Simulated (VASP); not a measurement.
## 1 units of SrZrO3 (001), ZrO2 faces on Au(100) in VASP

Wanted: how 1 units of SrZrO3 (001), ZrO2 faces on Au(100) relaxes, and what it costs to take an electron out.

Main program and level: VASP 6.6.1; PBE; plane waves and PAW (Au, Zr_sv, O, Sr_sv).

Most raw output is cut from this account.

## Step 1: The starting structure

The cell holds 16 atoms: 8 Au, 2 Zr, 5 O and 1 Sr. Its edges and angles: a = 4.100 Å, b = 4.100 Å, c = 30.317 Å, α = 90.0°, β = 90.0°, γ = 90.0°. Vacuum lies along c.

## Step 2: Relaxing the slab

All atoms relax at the fixed cell.

INCAR

```
SYSTEM = SrZr2Au8O5
PREC = Normal
ENCUT = 400
EDIFF = 1E-05
NELM = 120
ISMEAR = -1
SIGMA = 0.1
LREAL = Auto
ALGO = Fast
GGA = PE
NBANDS = 94
LASPH = .TRUE.
LORBIT = 11
LWAVE = .FALSE.
LCHARG = .FALSE.
KPAR = 4
IBRION = 2
NSW = 40
ISIF = 2
EDIFFG = -0.03
POTIM = 0.4
MAXMIX = 40
IDIPOL = 3
LDIPOL = .TRUE.
DIPOL = 0.5 0.5 0.516
```

POSCAR

```
SrZr2Au8O5
1.0
    4.1000000000      0.0000000000      0.0000000000
    0.0000000000      4.1000000000      0.0000000000
    0.0000000000      0.0000000000     30.3171054002
Au Zr O Sr
8 2 5 1
Direct
    0.0000000000      0.5000000000      0.2968621140
    0.5000000000      0.0000000000      0.2968621140
    0.0000000000      0.0000000000      0.3638881413
    0.5000000000      0.5000000000      0.3638881413
    0.0000000000      0.5000000000      0.4309141686
    0.5000000000      0.0000000000      0.4309141686
    0.0000000000      0.0000000000      0.4979401958
    0.5000000000      0.5000000000      0.4979401958
    0.5000000000      0.0000000000      0.5679007007
    0.5000000000      0.0000000000      0.7031378860
    0.0000000000      0.0000000000      0.5679007007
    0.5000000000      0.5000000000      0.5679007007
    0.5000000000      0.0000000000      0.6355192933
    0.0000000000      0.0000000000      0.7031378860
    0.5000000000      0.5000000000      0.7031378860
    0.0000000000      0.5000000000      0.6355192933
```

KPOINTS

```
Automatic mesh
0
Gamma
8 8 1
0 0 0
```

Potentials, in the order of the species: Au, Zr_sv, O and Sr_sv (PBE family, release 64).

On the command line:

```bash
mpirun -np 4 vasp_std
```

Wall time 28 min (4 MPI ranks of Intel Xeon 6975P-C (Granite Rapids), shared host); peak memory 2 GiB.

The steps of the relaxation (22 of 40):

```
step  energy less that of the first step (eV)  largest force (eV/Å)
   1                                   0.0000                2.7102
   3                                  -0.5590                0.9266
   5                                  -0.6679                1.4525
   7                                  -0.8289                0.9055
   8                                  -0.8664                0.4217
  10                                  -0.9216                0.4943
  12                                  -0.9655                0.3406
  14                                  -1.0042                0.4319
  16                                  -1.0501                0.3683
  18                                  -1.0674                0.2325
  20                                  -1.0718                0.4213
  21                                  -1.0744                0.2496
  23                                  -1.0805                0.2601
  25                                  -1.0855                0.3334
  27                                  -1.0916                0.1776
  29                                  -1.0916                0.1595
  31                                  -1.0924                0.0570
  33                                  -1.0924                0.0664
  34                                  -1.0924                0.0769
  36                                  -1.0924                0.0721
  38                                  -1.0927                0.0434
  40                                  -1.0928                0.0415
```

The atoms that moved most (Å):

```
atom     dx     dy      dz  length
 Au1  0.000  0.000  -0.401   0.401
 Au2  0.000  0.000  -0.396   0.396
 O11  0.000  0.000   0.395   0.395
 O12  0.000  0.000   0.395   0.395
 Au3  0.000  0.000  -0.339   0.339
 Au4  0.000  0.000  -0.339   0.339
Sr16  0.000  0.000   0.331   0.331
 Au5  0.000  0.000  -0.266   0.266
```

Final coordinates:

```
Au Zr O Sr
1.0
     4.10000    0.00000    0.00000
     0.00000    4.10000    0.00000
     0.00000    0.00000   30.31711
Au Zr O Sr
8 2 5 1
Direct
  0.00000 0.50000 0.28362
  0.50000 0.00000 0.28379
  0.00000 0.00000 0.35271
  0.50000 0.50000 0.35271
  0.00000 0.50000 0.42216
  0.50000 0.00000 0.42357
  0.00000 0.00000 0.49227
  0.50000 0.50000 0.49227
  0.50000 0.00000 0.57618
  0.50000 0.00000 0.71008
  0.00000 0.00000 0.58093
  0.50000 0.50000 0.58093
  0.50000 0.00000 0.64410
  0.00000 0.00000 0.71080
  0.50000 0.50000 0.71080
  0.00000 0.50000 0.64645
```

The run used up its steps with a largest force of 0.04 eV/Å at its last finished step, so it is continued.

## Step 3: Going on with the relaxation

The relaxation goes on from its last finished geometry.

INCAR, as its differences from that of step 2:

```diff
@@ -16,3 +16,3 @@
 KPAR = 4
-IBRION = 2
+IBRION = 1
 NSW = 40
@@ -20,3 +20,3 @@
 EDIFFG = -0.03
-POTIM = 0.4
+POTIM = 0.3
 MAXMIX = 40
```

POSCAR

```
SrZr2Au8O5
1.0
    4.1000000000      0.0000000000      0.0000000000
    0.0000000000      4.1000000000      0.0000000000
    0.0000000000      0.0000000000     30.3171054002
Au Zr O Sr
8 2 5 1
Direct
    0.0000000000      0.5000000000      0.2836214796
    0.5000000000      0.0000000000      0.2837889310
    0.0000000000      0.0000000000      0.3527136899
    0.5000000000      0.5000000000      0.3527136899
    0.0000000000      0.5000000000      0.4221568745
    0.5000000000      0.0000000000      0.4235676147
    0.0000000000      0.0000000000      0.4922700258
    0.5000000000      0.5000000000      0.4922700258
    0.5000000000      0.0000000000      0.5761759618
    0.5000000000      0.0000000000      0.7100759417
    0.0000000000      0.0000000000      0.5809312902
    0.5000000000      0.5000000000      0.5809312902
    0.5000000000      0.0000000000      0.6441036082
    0.0000000000      0.0000000000      0.7107983833
    0.5000000000      0.5000000000      0.7107983833
    0.0000000000      0.5000000000      0.6464463963
```

KPOINTS is that of step 2.

On the command line:

```bash
mpirun -np 4 vasp_std
```

Elapsed: 3 min, on 4 MPI ranks; peak memory 1.9 GiB.

The run keeps the 8 symmetry operations of its start, so it cannot find a distortion of lower symmetry.

No atom moved by 0.005 Å in the relaxation.

This step gave:

```yaml
electronic_cycles: 58
electrons: 152
free_energy_toten: -92.4788 eV
energy_at_zero_smearing: -92.4365 eV
fermi_energy: 1.252 eV
metallic: yes
dipole_moment: 0, 0, -0.1068 e·Å
```

The run ended after 4 ionic steps, 0.000 eV below its first step, once the forces on the free atoms met EDIFFG = -0.03.

VASP counts the dipole in electrons times Å, so a positive number points the physical dipole along −c.

## Step 4: Vacuum level and density of states

A static run writes the electrostatic potential without exchange and correlation (LVHAR), which is flat in the vacuum and gives the level to count from. The dipole correction cancels the field that unlike faces would set up across the vacuum.

INCAR

```
SYSTEM = SrZr2Au8O5
PREC = Normal
ENCUT = 400
EDIFF = 1E-06
NELM = 120
ISMEAR = -1
SIGMA = 0.1
LREAL = Auto
ALGO = Fast
GGA = PE
NBANDS = 114
LASPH = .TRUE.
LORBIT = 11
LWAVE = .FALSE.
LCHARG = .TRUE.
IDIPOL = 3
LDIPOL = .TRUE.
DIPOL = 0.5 0.5 0.516
LVHAR = .TRUE.
LVACPOTAV = .TRUE.
LELF = .TRUE.
NEDOS = 1500
```

POSCAR

```
SrZr2Au8O5
1.0
    4.1000000000      0.0000000000      0.0000000000
    0.0000000000      4.1000000000      0.0000000000
    0.0000000000      0.0000000000     30.3171054002
Au Zr O Sr
8 2 5 1
Direct
    0.0000000000      0.5000000000      0.2836454734
    0.5000000000      0.0000000000      0.2838105091
    0.0000000000      0.0000000000      0.3527282402
    0.5000000000      0.5000000000      0.3527282402
    0.0000000000      0.5000000000      0.4222037070
    0.5000000000      0.0000000000      0.4235644323
    0.0000000000      0.0000000000      0.4922502855
    0.5000000000      0.5000000000      0.4922502855
    0.5000000000      0.0000000000      0.5762399668
    0.5000000000      0.0000000000      0.7100317934
    0.0000000000      0.0000000000      0.5809781372
    0.5000000000      0.5000000000      0.5809781372
    0.5000000000      0.0000000000      0.6440726983
    0.0000000000      0.0000000000      0.7107186591
    0.5000000000      0.5000000000      0.7107186591
    0.0000000000      0.5000000000      0.6464443620
```

KPOINTS is that of step 3.

On the command line:

```bash
mpirun -np 4 vasp_std
```

Elapsed: 2.3 min, on 4 MPI ranks; peak memory 0.89 GiB; 7.3 min of CPU time.

Numbers from this step:

* electronic cycles: 39
* free energy (TOTEN): -92.4787 eV
* Fermi energy: 1.262 eV
* DOS at the Fermi level: 2.427 states/eV/cell
* dipole moment: 0, 0, -0.1094 e·Å
* vacuum levels: 5.160, 6.334 eV
* work functions of the upper and lower face: 3.898, 5.072 eV

The density of states has structure finer than the step of the table below, so its rows give means over 0.5 eV, whole bins alone (the curve runs from -12.0 to 7.95 eV). Peaks (eV: height): total -4.00: 29.0, -2.02: 28.9, 7.32: 14.1; Au s -6.51: 1.48, -5.97: 1.37, 2.47: 1.26, 5.07: 0.899; Au p -4.00: 0.575, 3.01: 0.663, 5.07: 0.880, 7.41: 1.10; Au d -4.00: 18.9, -3.28: 17.3, -2.38: 18.7; Zr d -4.54: 1.61, 3.64: 3.27, 4.54: 3.39, 6.96: 1.40.

Means over bins of 0.090 eV. Density of states against energy, zero at the Fermi level; means over each step; values in states/eV/cell:

```
energy (eV)    total     Au s     Au p     Au d     Zr d      O p     Sr d
      -10.0        0        0        0        0        0        0        0
       -9.5  0.00264  0.00144   9.4e-6        0        0        0        0
       -9.0    0.155   0.0868  0.00271   4.6e-4   4.7e-5   7.6e-5        0
       -8.5    0.535    0.292   0.0143  0.00478   2.0e-4   3.7e-4        0
       -8.0    0.692    0.359   0.0281   0.0193   4.3e-4   5.8e-4        0
       -7.5     1.20    0.560   0.0649   0.0889  0.00121  0.00218        0
       -7.0     2.09    0.796    0.104    0.443  0.00291  0.00566        0
       -6.5     5.82     1.28    0.195     2.77  0.00784   0.0157   8.3e-6
       -6.0     12.3     1.29    0.294     8.05   0.0228   0.0532   4.3e-4
       -5.5     14.0    0.831    0.357     9.64    0.150    0.379  0.00242
       -5.0     19.3    0.270    0.423     11.8    0.862     2.28   0.0142
       -4.5     25.4    0.290    0.446     14.3     1.46     4.21   0.0249
       -4.0     27.6    0.303    0.530     17.6    0.827     3.51   0.0423
       -3.5     26.3    0.251    0.410     16.0    0.796     4.12   0.0540
       -3.0     23.5    0.229    0.344     15.7    0.538     3.11   0.0409
       -2.5     26.0    0.221    0.283     18.1    0.319     3.56   0.0440
       -2.0     27.4    0.245    0.197     16.8    0.240     5.91   0.0551
       -1.5     14.1    0.275    0.167     5.86    0.116     5.04   0.0357
       -1.0     5.44    0.333    0.227     1.66   0.0291     1.95   0.0138
       -0.5     3.08    0.435    0.269     1.08   0.0134    0.532  0.00493
        0.0     2.63    0.457    0.349    0.950   0.0167    0.126  0.00152
        0.5     2.54    0.423    0.419    0.757   0.0239    0.100  0.00161
        1.0     2.75    0.546    0.475    0.722   0.0417   0.0825  0.00225
        1.5     2.91    0.587    0.486    0.700   0.0953   0.0837  0.00328
        2.0     2.99    0.530    0.439    0.552    0.377   0.0879  0.00793
        2.5     5.87     1.10    0.559    0.886     1.25    0.192   0.0222
        3.0     6.22    0.718    0.633    0.618     1.54    0.254   0.0367
        3.5     7.30    0.451    0.489    0.437     2.67    0.460   0.0525
        4.0     7.62    0.438    0.596    0.473     2.76    0.520   0.0946
        4.5     8.65    0.574    0.607    0.480     3.21    0.713    0.126
        5.0     9.59    0.809    0.808    0.537     2.75    0.654    0.234
        5.5     8.63    0.674    0.749    0.463     1.53    0.409    0.503
        6.0     8.27    0.488    0.719    0.374    0.967    0.405    0.913
        6.5     11.2    0.581    0.728    0.361     1.24    0.622     1.58
        7.0     13.7    0.564    0.898    0.423     1.32    0.627     2.95
        7.5     13.2    0.504     1.04    0.502     1.13    0.635     2.99
```

The planar average of the electrostatic potential oscillates, so the rows of the table below give means over windows of 2.22 Å about each position, cut where the curve ends. Its maxima inside the range that stand out by 2 % of the span (Å: eV): 3.9: 5.07, 9.6: -0.673, 11.7: -0.448, 13.8: -0.592, 16.3: 1.74, 18.6: 0.0204, 20.4: -0.948. Its minima: 8.6: -15.6, 10.7: -16.0, 12.8: -16.0, 15.0: -15.8, 17.6: -14.1, 19.6: -6.17, 21.5: -13.9.

Zero at the Fermi level. Planar average of the electrostatic potential against height; means over each step:

```
height (Å)  planar average of the electrostatic potential (eV)
      1.11                                                4.86
      3.33                                                5.07
      5.55                                                5.03
      7.77                                               -3.97
      9.99                                               -9.02
     12.21                                               -8.78
     14.43                                               -8.69
     16.65                                               -4.49
     18.87                                               -4.17
     21.09                                               -6.50
     23.31                                                3.07
     25.53                                                3.90
     27.75                                                3.90
     29.97                                                3.90
```

Density of states in the PAW spheres, an atom over height of the layer and energy from the Fermi level.

Ten even steps from '_' (0.00 states/eV) to '@' (3.09 states/eV), each cell a mean:
```
__________________
__________________
__________________
__________________
..__....__..____..
----::--__--::__::
%%##**++__--::__--
@@##**##__::..__::
@@++****__::____..
%%++++##__::..__::
##==++%%..::--__..
##**##%%..::--__..
++**##**::..++__::
==**++**::::==__..
--++==++::....____
--++==--__________
::++++--__________
..----..__________
__....____________
__________________
__________________
__________________
```
Columns: height of the layer (Å) from 8.6 to 21.5 (not evenly spaced); rows upwards: energy from the Fermi level (eV) from -7.9 to 0.5.

Valence density in the ca plane at fractional y = 0.000, with atoms of Au and Zr and O within 0.2 Å of it. It is the smooth field of the valence electrons, not physical close to the nuclei.

Values in e/Å³, 6 rows by 16 columns, each cell a mean:
```
0.1 0.5 2.6 1.0 0.9 2.8 0.2 0.1 1.2 2.6 0.1 0.0 0.0 0.0 0.0 0.0
0.9 0.4 0.5 0.2 0.5 0.9 0.3 0.4 0.5 0.9 0.1 0.0 0.0 0.0 0.0 0.0
3.4 1.0 0.1 0.1 2.2 3.6 1.8 3.7 2.2 3.7 0.2 0.0 0.0 0.0 0.0 0.0
2.8 0.8 0.1 0.1 1.7 2.8 1.3 2.6 1.7 2.9 0.1 0.0 0.0 0.0 0.0 0.0
0.5 0.3 0.9 0.4 0.4 0.8 0.2 0.2 0.4 0.8 0.1 0.0 0.0 0.0 0.0 0.0
0.1 0.6 3.3 1.2 1.2 4.1 0.2 0.1 1.6 3.7 0.1 0.0 0.0 0.0 0.0 0.0
```
Columns run along c (16.0 Å, from fractional 0.41 to 0.94 of the cell), rows up along a (4.1 Å). Atoms in or near the plane, at fractional coordinates: Au at (0.42, 0.50), Au at (0.49, 0.00), Zr at (0.58, 0.50), Zr at (0.71, 0.50), O at (0.58, 0.00), O at (0.64, 0.50), O at (0.71, 0.00).

Electrostatic potential energy in the ca plane at fractional y = 0.000, with atoms of Au and Zr and O within 0.2 Å of it. With pseudopotentials it is smooth inside the atoms' cores, unlike the true potential.

Values in eV, 6 rows by 16 columns, each cell a mean:
```
-15 -50  -7   4  -7 -50 -15  -4 -22   4   4  -7 -18   5   5   5
  0  -6  -1 -17  -2  -6   0 -11 -16   2   3 -10 -16   2   5   5
 -6   4 -13 -59 -16   4   1 -42 -53 -19 -29 -40 -54  -5   4   5
 -4   4  -9 -51 -12   4   1 -36 -46 -12 -19 -34 -47  -3   4   5
 -3 -17   0  -5  -1 -17  -3  -4  -8   4   4  -3  -8   3   5   5
-19 -58 -10   4  -9 -57 -19  -8 -32   4   4 -12 -26   5   5   5
```
Columns run along c (16.0 Å, from fractional 0.31 to 0.84 of the cell; values clipped at the 3rd and 97th percentile), rows up along a (4.1 Å). Atoms in or near the plane, at fractional coordinates: Au at (0.35, 0.00), Au at (0.42, 0.50), Au at (0.49, 0.00), Zr at (0.58, 0.50), Zr at (0.71, 0.50), O at (0.58, 0.00), O at (0.64, 0.50), O at (0.71, 0.00).

ELF in the ca plane at fractional y = 0.000, with atoms of Au and Zr and O within 0.2 Å of it. It is the smooth field of the valence electrons, not physical close to the nuclei.

Ten even steps from '0' (0.00) to '9' (0.83), each cell a mean:
```
32111233000231598897200027988986500000000000
32222223322431368874111114788764350000000000
22333322334321123321256511233211110000000000
23322332222211378741699942687620000000000000
23100132112212899983887964999961000000000000
33100132111112898983875865999972000000000000
23200232222211699962799953899840000000000000
23333322233321145421478721354310000000000000
32233223333431245652123212455532220000000000
32111233101331499996100026999975412000000000
32111233000231596697300038966987200000000000
```
Columns run along c (16.0 Å, from fractional 0.38 to 0.91 of the cell), rows up along a (4.1 Å). Atoms in or near the plane, at fractional coordinates: Au at (0.42, 0.50), Au at (0.49, 0.00), Zr at (0.58, 0.50), Zr at (0.71, 0.50), O at (0.58, 0.00), O at (0.64, 0.50), O at (0.71, 0.00).

The map of layer states is cut here 0.5 eV above the Fermi level, so it leaves out the states above that.

The vacuum level lies 3.90 eV above the Fermi level at the upper face; the two faces differ by 1.17 eV, the step that the slab's dipole of -0.109 e·Å makes.

VASP counts the dipole in electrons times Å, so a positive number points the physical dipole along −c.

The program found no field-free point at its default tolerance, and its printed vacuum level lies off the flat part of the planar average, by -0.02 eV at the upper face; the levels here are read from the flat part.

On this mesh the fine structure of the density of states is sampling noise, and high empty states may be cut by the number of bands.

(Part 1 of 2 ends here.)

[Lines on the potential files, build, host, timing and source positions are cut from VASP's logs without a mark.]

[Logs are printed without paths, hosts, clocks, repeated set-up lines and the standing remarks that a program may print on its own settings, such as how far it seeks lower states.]

[Hosts, paths, dates, database ids (printed as entryN), source tags and the programs' standing remarks are cut or masked in the printed files.]

[Runs that stopped without an error message from VASP are left out.]

[In band tables of VASP the shares of atoms and orbitals are scaled to a sum of 1 inside the atoms' spheres.]
